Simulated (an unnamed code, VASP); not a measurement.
**CdSe: VASP beside the unnamed code**

Wanted: the spread between two codes on one cell, functional and k mesh. The cell is generated by rule, not measured, and may not be a known phase. The structure shown is the end of the unnamed-code relaxation below.

Calculated with the unnamed code; plane waves, with VASP 6.6.1 beside it; PBEsol.

**1. Starting point**

The structure is tetragonal, space group I-4m2 (No. 119). The conventional cell has a = 4.200 Å, b = 4.200 Å, c = 6.281 Å, α = 90.00°, β = 90.00°, γ = 90.00°. Nearest to Cd lie 4 Se at 2.62 Å. Nearest to Se lie 4 Cd at 2.62 Å. Farther neighbours and most contacts between anions are not listed.

**2. The unnamed code: relaxation, PBEsol**

The unnamed code runs on its default PAW (the set named soft_2) files.

This run makes the geometry at which the two programs are then compared.

Input file input.yaml:

```yaml
crystal:
  lattice:
    - [4.2, 0.0, 0.0]
    - [0.0, 4.2, 0.0]
    - [0.0, 0.0, 6.3822121266]
  atoms:
    - { symbol: Cd, position: [0.0, 0.0, 0.0] }
    - { symbol: Se, position: [0.5, 0.0, 0.25] }
    - { symbol: Cd, position: [0.5, 0.5, 0.5] }
    - { symbol: Se, position: [0.0, 0.5, 0.75] }
kpoints:
  mp_grid: { grid: [6, 6, 4] }
scf:
  occupations: { method: fixed }
  max_iter: 120
hamiltonian:
  xc: pbesol
output: {}
relax:
  f_tol: 0.01
  max_steps: 40
  cell: { fix: [a, b, angles] }
```

Command:

```bash
$ dft run input.yaml --threads 4 --pin off --max-ram 16384MiB --backend cpu --events-out ev --progress --plain --runs-dir out
```

Numbers of over 12 decimals in the logs are rounded to 6 here.

What it wrote:

```text
Engine: dft, aarch64-unknown-linux-gnu
Pseudopotentials: kind: paw
Pseudopotential: Cd, paw, valence charge 20, recommended cutoff 420 eV (normal), Cd.paw
Pseudopotential: Se, paw, valence charge 16, recommended cutoff 420 eV (normal), Se.paw
Functional definition: PBEsol
  exchange = pbesol_x
  correlation = pbesol_c
Crystal: 4 atoms, lattice volume = 112.582 Å³
Basis set: ecut = 420 eV, 2185 PW (Γ), exchange–correlation on 60×60×90 points (8 copies of the dense FFT grid, shifted against one another)
Bands: 44, of which v1, the nominal top of the filled ones, is band 36 counted from 1 (35 counted from 0)
Symmetry: 16 space group operations
Space group: I-4m2 (ITA 119), of the structure as read, at distance tolerance 4.8e-5 Å
k-points: 30 of 144 (time reversal used)
Non-local potential: Cd, projectors of the file, l = 0: 3, l = 1: 2, l = 2: 2, l = 3: 1
Non-local potential: Se, projectors of the file, l = 0: 2, l = 1: 2, l = 2: 3, l = 3: 1
PAW form: soft (Blöchl's): semilocal exchange-correlation on the pseudo side does not see the compensation charge
PAW frozen core: Cd, regenerated for the run's functional, and the local potential with it (the file was generated under x = pbe(κ = 0.804, μ = 0.219515), c = pbe(β = 0.066725))
PAW frozen core: Se, regenerated for the run's functional, and the local potential with it (the file was generated under x = pbe(κ = 0.804, μ = 0.219515), c = pbe(β = 0.066725))
PAW one-centre angular grid: Cd, 590 points (default); XC on 64 Gauss nodes
PAW one-centre angular grid: Se, 590 points (default); XC on 64 Gauss nodes
Initial density: superposition of atomic densities (neutral atoms: chi_scale 0, normalization atom), corrected by the library's trained network
Initial wavefunctions: pseudopotential atomic-orbital guess
Functional: x = pbesol(κ = 0.804, μ = 0.123457), c = pbesol(β = 0.046)
SCF iter   1: F=—  HF=-27218.797355 eV  |F-HF|=—  |Δ(HF+E_count)|=         —  Δρ=4.23e-3  dr2=2.45e-2  ethr=1.77e-3  ⟨swp⟩=4.8  Hψ=4028  notcnv=0  defer=171
preconditioner: auto → Resta (q_TF=auto, 2.532 Å⁻¹)  ε∞=4.1  [insulator: Δε(μ)=0.337 eV  Ē_g=12.000 eV  n_scr=36 (ndim 8)  ℏωp=21.0 eV  f_vac=0.202  ε∞_Penn≈4.1]
SCF iter   2: F=—  HF=-27218.791043 eV  |F-HF|=—  |Δ(HF+E_count)|=   6.31e-3  Δρ=1.60e-3  dr2=4.56e-3  ethr=3.40e-5  ⟨swp⟩=2.5  Hψ=2347  notcnv=0  defer=180
SCF iter   3: F=—  HF=-27218.790272 eV  |F-HF|=—  |Δ(HF+E_count)|=   7.71e-4  Δρ=5.43e-4  dr2=5.33e-4  ethr=6.33e-6  ⟨swp⟩=2.0  Hψ=1593  notcnv=0  defer=150
automatic band count: iteration 3 solves 43 bands in place of 44: the levels show a gap, and the empty bands left out lie too high to hold charge; the band table lists the bands solved (type scf.n_extra_bands for more)
SCF iter   4: F=—  HF=-27218.790429 eV  |F-HF|=—  |Δ(HF+E_count)|=   1.57e-4  Δρ=1.85e-4  dr2=5.52e-5  ethr=7.40e-7  ⟨swp⟩=2.0  Hψ=1829  notcnv=0  defer=150
SCF iter   5: F=—  HF=-27218.790525 eV  |F-HF|=—  |Δ(HF+E_count)|=   9.61e-5  Δρ=7.02e-5  dr2=5.97e-6  ethr=7.67e-8  ⟨swp⟩=2.0  Hψ=1774  notcnv=0  defer=67
SCF iter   6: F=—  HF=-27218.790530 eV  |F-HF|=—  |Δ(HF+E_count)|=   4.74e-6  Δρ=2.59e-5  dr2=6.04e-7  ethr=8.29e-9  ⟨swp⟩=2.1  Hψ=2248  notcnv=0  defer=96
SCF iter   7: F=-27218.790531 eV  HF=-27218.790531 eV  |F-HF|=5.74e-8  |Δ(HF+E_count)|=   1.01e-6  Δρ=4.32e-6  dr2=2.15e-8  ethr=1.39e-10  ⟨swp⟩=4.1  Hψ=4262  notcnv=0
SCF 1 converged in 7 iterations: F = -27218.790531 eV  dr2 = 2.15e-8
  greatest PAW one-centre occupation: 1.000 electrons in one spin orbital (limit 2), on the Cd atom at site 2 (counted from 0), in its partial waves of l = 0
relax step   1: F+E_penalty+E_count = -27218.79053122 eV  Δ(F+E_penalty+E_count) = +0.000e0 eV  max|allowed force component| = 1.323e-17 eV/Å  Δτ_max = 0.0000 Å  P = -0.169 GPa  Ω = 112.582 Å³  fix = [a, b, alpha, beta, gamma]  reactions: a +0.339, b +0.339 GPa  (7 SCF iters, dr2 threshold 1.00e-7 eV, accepted)
[...]
relax step   2: F+E_penalty+E_count = -27218.79747281 eV  Δ(F+E_penalty+E_count) = -6.942e-3 eV  max|allowed force component| = 2.364e-17 eV/Å  Δτ_max = 0.0000 Å  P = +0.786 GPa  Ω = 110.698 Å³  energy of the carried Pulay correction = +3.019e-4 eV  fix = [a, b, alpha, beta, gamma]  reactions: a +1.146, b +1.146 GPa  (5 SCF iters, dr2 threshold 4.00e-7 eV, accepted)
[...]
relax step   3: F+E_penalty+E_count = -27218.79747615 eV  Δ(F+E_penalty+E_count) = -3.340e-6 eV  max|allowed force component| = 1.908e-17 eV/Å  Δτ_max = 0.0000 Å  P = +0.734 GPa  Ω = 110.796 Å³  energy of the carried Pulay correction = +2.862e-4 eV  fix = [a, b, alpha, beta, gamma]  reactions: a +1.102, b +1.102 GPa  (4 SCF iters, dr2 threshold 1.04e-8 eV, accepted)
[...]
relax step   4: F+E_penalty+E_count = -27218.79719086 eV  Δ(F+E_penalty+E_count) = +2.853e-4 eV  max|allowed force component| = 1.908e-17 eV/Å  Δτ_max = 0.0000 Å  P = +0.735 GPa  Ω = 110.796 Å³  fix = [a, b, alpha, beta, gamma]  reactions: a +1.103, b +1.103 GPa  stress off target by 4.40e-4 GPa on what of the cell is left free  SCF on the basis re-selected at this cell (its energy is not comparable with the rows above)  (5 SCF iters)
basis re-selected at this cell: Δ(F+E_penalty+E_count) = +2.853e-4 eV, ΔP = +0.001 GPa vs the last step (what re-selecting the basis moved, of the pressure what is left beyond the Pulay correction that the steps carried, after the strain that the cell walked since its last selection, with what the two solves' SCF thresholds leave and, on support functions, any second-order correction that the steps lacked; it is no m [...]
SCF converged after 5 iterations
Free energy (F): -27218.797191 eV
Harris-Foulkes:  -27218.797191 eV  (|F-HF|=7.28e-12)
Internal energy: -27218.797191 eV  (E = F + TS)
E sigma→0 (E₀):  -27218.797191 eV
Fermi energy:    7.630328 eV
--- Per-component energies (eV) ---
  E_band       = -1776.107355
  E_kinetic    = 1247.742284
  E_local      = -12677.812311  (includes V_loc(G=0)·N_el)
  E_nonlocal   = -1112.233356
  E_hartree    = 6023.940695
  E_xc         = -557.454241
  E_vxc        = -638.121754  (∫ρ·V_xc dr)
  E_paw        = -11763.497484  (= ΣΔE_a)
  E_vpaw       = -643.562655  (= ΣTr[D̂ρ^β])
  E_aug_tail   = -0.001140  (compensation charges beyond the density's cutoff)
  E_ewald      = -8382.182459
  E_core_change = 2.700820  (= ΣΔE_core)
  E_smearing   = -0.000000  (= −TS)
  E_closure    = -0.000000  (closes the sum)
  Σ components = -27218.797191   (vs F -27218.797191, Δ=0.00e0)
--- Forces (eV/Å), atoms counted from 1 ---
  atom   1  Cd    -0.00000000    -0.00000000    -0.00000000
  atom   2  Se    -0.00000000     0.00000000    -0.00000000
  atom   3  Cd    -0.00000000    -0.00000000    -0.00000000
  atom   4  Se     0.00000000     0.00000000    -0.00000000
  max |Σ_I F_I| component: 9.02e-17 eV/Å
--- Stress (GPa, compression-positive) ---
        1.102965       0.000000      -0.000000
        0.000000       1.102965      -0.000000
       -0.000000      -0.000000      -0.000440
  P = ⅓ Tr σ = 0.7352 GPa (7.352 kbar)
--- Relaxed structure (3 steps of the walk, 3 accepted, 1 SCFs on fresh bases) ---
  F+E_penalty+E_count = -27218.79719086 eV   max|allowed force component| = 1.908e-17 eV/Å   (the final SCF, on the basis selected at the relaxed cell)
  cell:  # Å, volume = 110.7957 Å³
    - [4.2, 0.0, 0]
    - [0.0, 4.2, 0]
    - [0, 0, 6.280933]
  atoms:
    - { symbol: Cd, position: [0, 0, 0] }
    - { symbol: Se, position: [0.5, 0, 0.250000] }
    - { symbol: Cd, position: [0.5, 0.5, 0.500000] }
    - { symbol: Se, position: [0, 0.5, 0.75] }
```

The job ended after 7.9 s (4 threads of Arm Neoverse V2, shared host; peak memory 0.45 GiB).

**3. VASP: single point, PBEsol**

The same cell, functional and mesh now go to VASP, with its own data sets.

Lines of VASP's logs that name or quote its potential files are left out.

Input file INCAR:

```
PREC = Accurate
ENCUT = 520
EDIFF = 1E-6
ISMEAR = 0
SIGMA = 0.01
LREAL = F
LASPH = T
NELM = 80
ALGO = Normal
ISIF = 2
LWAVE = F
LCHARG = T
GGA = PS
LELF = T
LVHAR = T
NBANDS = 26
```

Input file POSCAR:

```
CdSe
1.0
    4.2000000000      0.0000000000      0.0000000000
    0.0000000000      4.2000000000      0.0000000000
    0.0000000000      0.0000000000      6.2809331914
Cd Se
2 2
Direct
    0.0000000000      0.0000000000      0.0000000000
    0.5000000000      0.5000000000      0.5000000000
    0.5000000000      0.0000000000      0.2500000000
    0.0000000000      0.5000000000      0.7500000000
```

Input file KPOINTS:

```
Automatic mesh
0
Gamma
  6 6 4
```

The projector-augmented-wave data sets are Cd and Se (PBE family, release 64).

Command:

```bash
$ mpirun -np 1 vasp_std > vasp.out
```

What it wrote:

```text
[banner, memory and clock lines left out]
POSCAR found type information on POSCAR CdSe
 POSCAR found :  2 types and       4 ions
|                                                                             |
|                                                                             |
|     You enforced a specific xc type in the INCAR file but a different       |
|     [... a line on the potential file left out ...]
|     I HOPE YOU KNOW WHAT YOU ARE DOING!                                     |
|                                                                             |

 LDA part: xc-table for (Slater+PW92), standard interpolation
 POSCAR, INCAR and KPOINTS ok, starting setup
 FFT: planning ... GRIDC
 FFT: planning ... GRID_SOFT
 FFT: planning ... GRID
 WAVECAR not read
 entering main loop
N       E                     dE             d eps       ncg     rms          rms(c)
DAV:   1     0.241956233339E+03    0.24196E+03   -0.17253E+04  1560   0.126E+03
DAV:   2    -0.307642124391E+00   -0.24226E+03   -0.23335E+03  1700   0.310E+02
DAV:   3    -0.129891734033E+02   -0.12682E+02   -0.12602E+02  1872   0.714E+01
DAV:   4    -0.130914911166E+02   -0.10232E+00   -0.10223E+00  1728   0.606E+00
DAV:   5    -0.130920834371E+02   -0.59232E-03   -0.59230E-03  1784   0.437E-01    0.871E+00
DAV:   6    -0.123717797086E+02    0.72030E+00   -0.12961E+00  1934   0.122E+01    0.691E+00
DAV:   7    -0.123337906186E+02    0.37989E-01   -0.47082E-01  1648   0.360E+00    0.288E+00
DAV:   8    -0.123301216381E+02    0.36690E-02   -0.53579E-02  1628   0.240E+00    0.361E-01
DAV:   9    -0.123294689656E+02    0.65267E-03   -0.75644E-03  1728   0.105E+00    0.109E-01
DAV:  10    -0.123294692298E+02   -0.26425E-06   -0.65892E-04  1614   0.283E-01    0.592E-02
DAV:  11    -0.123295289724E+02   -0.59743E-04   -0.18537E-04  1606   0.966E-02    0.285E-02
DAV:  12    -0.123295147438E+02    0.14229E-04   -0.59342E-05  1680   0.851E-02    0.915E-03
DAV:  13    -0.123295173114E+02   -0.25676E-05   -0.13890E-05  1616   0.161E-02    0.103E-02
DAV:  14    -0.123295160475E+02    0.12639E-05   -0.30857E-06  1488   0.135E-02    0.380E-03
DAV:  15    -0.123295160959E+02   -0.48401E-07   -0.32033E-07   818   0.321E-03
   1 F= -.12329516E+02 E0= -.12329516E+02  d E =-.160208E-32
```

Hardware: 1 MPI rank of an x86-64 processor (model not recorded), shared host.

Parts of OUTCAR (step 3):

```text
 ion  position               nearest neighbor table
   1  0.000  0.000  0.000-   3 2.62   4 2.62   4 2.62   3 2.62
   2  0.500  0.500  0.500-   3 2.62   4 2.62   3 2.62   4 2.62
   3  0.500  0.000  0.250-   1 2.62   2 2.62   2 2.62   1 2.62
   4  0.000  0.500  0.750-   1 2.62   2 2.62   1 2.62   2 2.62

   2 primitive cells build up your supercell.

   2 primitive cells build up your supercell.

----------------------------------------------------------------------------------------

  volume of cell :      55.3978

  direct lattice vectors                    reciprocal lattice vectors
     2.100000000 -2.100000000 -3.140466596     0.238095238  0.000000000 -0.159212010
    -2.100000000  2.100000000 -3.140466596    -0.000000000  0.238095238 -0.159212010
     2.100000000  2.100000000  3.140466596     0.238095238  0.238095238  0.000000000

 Following reciprocal coordinates:
            Coordinates               Weight
  0.000000  0.000000  0.000000      1.000000
  0.166667  0.000000  0.000000      4.000000
  0.333333  0.000000  0.000000      4.000000
  0.500000  0.000000  0.000000      2.000000
  0.166667  0.166667  0.000000      4.000000
  0.333333  0.166667  0.000000      8.000000
  0.500000  0.166667  0.000000      4.000000
  0.333333  0.333333  0.000000      4.000000
  0.500000  0.333333  0.000000      4.000000
  0.500000  0.500000  0.000000      1.000000
  0.000000  0.000000  0.250000      2.000000
  0.166667  0.000000  0.250000      8.000000
[...]
band No.  band energies     occupation
      1     -11.3404      2.00000
      2     -11.3404      2.00000
      3      -6.9109      2.00000
      4      -6.9109      2.00000
      5      -6.8731      2.00000
      6      -6.8731      2.00000
      7      -6.6876      2.00000
      8      -6.6876      2.00000
      9      -6.6037      2.00000
     10      -6.6037      2.00000
     11      -6.3297      2.00000
     12      -6.3297      2.00000
     13      -3.1807      2.00000
     14      -3.1807      2.00000
     15      -0.8241      2.00000
     16      -0.8241      2.00000
     17      -0.2589      2.00000
     18      -0.2589      2.00000
     19       4.3754      0.00000
     20       4.3754      0.00000
     21       6.3329      0.00000
     22       6.3329      0.00000
     23       7.7424      0.00000
     24       7.7424      0.00000
     25       8.2868      0.00000
     26       8.2868      0.00000

 k-point    18 :       0.3333    0.3333    0.2500
  band No.  band energies     occupation
      1     -11.3509      2.00000
      2     -11.2642      2.00000
      3      -6.8945      2.00000
      4      -6.8749      2.00000
      5      -6.8452      2.00000
      6      -6.8104      2.00000
      7      -6.7464      2.00000
      8      -6.6985      2.00000
      9      -6.6118      2.00000
     10      -6.5985      2.00000
     11      -6.4362      2.00000
     12      -6.1645      2.00000
     13      -3.1506      2.00000
     14      -2.6237      2.00000
     15      -1.7068      2.00000
     16      -0.9599      2.00000
     17      -0.6534      2.00000
     18      -0.4935      2.00000
     19       4.6204      0.00000
     20       4.8001      0.00000
     21       5.1313      0.00000
     22       6.2790      0.00000
     23       7.3271      0.00000
     24       8.9213      0.00000
     25       9.1449      0.00000
     26       9.5477      0.00000

 k-point    19 :       0.5000    0.3333    0.2500
  band No.  band energies     occupation
      1     -11.2722      2.00000
      2     -11.2722      2.00000
      3      -6.8696      2.00000
      4      -6.8696      2.00000
      5      -6.8115      2.00000
      6      -6.8115      2.00000
      7      -6.7263      2.00000
      8      -6.7263      2.00000
      9      -6.5971      2.00000
     10      -6.5971      2.00000
     11      -6.2333      2.00000
     12      -6.2333      2.00000
     13      -3.0618      2.00000
     14      -3.0618      2.00000
     15      -1.3704      2.00000
     16      -1.3704      2.00000
     17      -0.7475      2.00000
     18      -0.7475      2.00000
     19       4.4418      0.00000
     20       4.4418      0.00000
     21       5.5925      0.00000
     22       5.5925      0.00000
     23       8.1052      0.00000
     24       8.1052      0.00000
     25       9.5785      0.00000
     26       9.5785      0.00000

 k-point    20 :       0.5000    0.5000    0.2500
  band No.  band energies     occupation
      1     -11.2378      2.00000
      2     -11.2378      2.00000
      3      -6.8341      2.00000
      4      -6.8341      2.00000
      5      -6.8225      2.00000
      6      -6.8225      2.00000
      7      -6.7097      2.00000
      8      -6.7097      2.00000
      9      -6.5956      2.00000
     10      -6.5956      2.00000
     11      -6.1733      2.00000
     12      -6.1733      2.00000
     13      -3.1160      2.00000
     14      -3.1160      2.00000
     15      -1.2695      2.00000
     16      -1.2695      2.00000
     17      -1.1963      2.00000
     18      -1.1963      2.00000
     19       4.5438      0.00000
     20       4.5438      0.00000
     21       5.0129      0.00000
     22       5.0129      0.00000
     23       8.8472      0.00000
     24       8.8472      0.00000
     25       9.1722      0.00000
     26       9.1722      0.00000

 [... further k-points ...]

------------------------ aborting loop because EDIFF is reached ----------------------------------------

  FORCE on cell =-STRESS in cart. coord.  units (eV):
  Direction    XX          YY          ZZ          XY          YZ          ZX
  --------------------------------------------------------------------------------------
  augment    56.05585    56.05585    56.28641    -0.00000     0.00000     0.00000
  -------------------------------------------------------------------------------------
  Total        1.0046539      1.0046539      0.2554274      0.0000000      0.0000000      0.0000000
  in kB       14.5279494     14.5279494      3.6936463      0.0000000      0.0000000      0.0000000
  external PRESSURE =      10.9165150 kB  Pullay stress =       0.0000000 kB

 VOLUME and BASIS-vectors are now :
 -----------------------------------------------------------------------------
  energy-cutoff  :      520.00
  volume of cell :      110.80
      direct lattice vectors                 reciprocal lattice vectors
     4.200000000  0.000000000  0.000000000     0.238095238  0.000000000  0.000000000
     0.000000000  4.200000000  0.000000000     0.000000000  0.238095238  0.000000000
     0.000000000  0.000000000  6.280933191     0.000000000  0.000000000  0.159212010

 POSITION                                       TOTAL-FORCE (eV/Angst)
 -----------------------------------------------------------------------------------
      0.00000      0.00000      0.00000        -0.000000      0.000000      0.000000
      2.10000      2.10000      3.14047        -0.000000     -0.000000     -0.000000
      2.10000      0.00000      1.57023         0.000000      0.000000      0.000000
      0.00000      2.10000      4.71070         0.000000      0.000000      0.000000
 -----------------------------------------------------------------------------------
    total drift:                                0.000000      0.000000     -0.000000

  FREE ENERGIE OF THE ION-ELECTRON SYSTEM (eV)
  ---------------------------------------------------
  free  energy   TOTEN  =       -12.3295160959 eV

  energy  without entropy=      -12.3295160959  energy(sigma->0) =      -12.32951610

[... 4 further parts left out ...]
```

The run ends at a pressure of 1.09 GPa.

**4. Side by side**

Known differences besides the potentials themselves: fixed occupations in the unnamed code, narrow Gaussian smearing in VASP; the data sets hold 72 valence electrons in the unnamed code (on its default PAW (the set named soft_2) files) and 36 in VASP; the cutoff is 420 eV in the unnamed code and 520 eV in VASP; the unnamed code makes its cores anew for this functional, VASP keeps those of its PBE data sets; the unnamed code's pressure holds a Pulay correction, VASP's none. Total energies have different zeros and are not compared.

Both answers:

```
              quantity  unnamed  VASP  difference
        pressure (GPa)    0.74   1.09       -0.36
gap on the k mesh (eV)   0.436  0.439      -0.003
```

A gap on the mesh is an upper bound, since the band edges may lie between its points.

**5. What came out**

```yaml
difference_in_gap_on_the_k_mesh_single_point_pbesol: -0.0028 eV
```

The difference in gap on the k mesh is -0.0028 eV (single point, PBEsol), within the 0.08 eV picked in this series as the mark of a large difference. The data sets hold unlike numbers of valence electrons (72 in the unnamed code and 36 in VASP), so part of the differences may come from the potentials. 1 further pair of this series is not shown here. How closely two codes agree says nothing of how well the functional describes the real material.

[Lines on the potential files, build, host, timing and source positions are cut from VASP's logs without a mark.]

[Logs are printed without paths, hosts, clocks, repeated set-up lines and the standing remarks that a program may print on its own settings, such as how far it seeks lower states.]

[Hosts, paths, dates, database ids (printed as entryN), source tags and the programs' standing remarks are cut or masked in the printed files.]

[VASP runs that did not converge can be left out without a line of their own.]
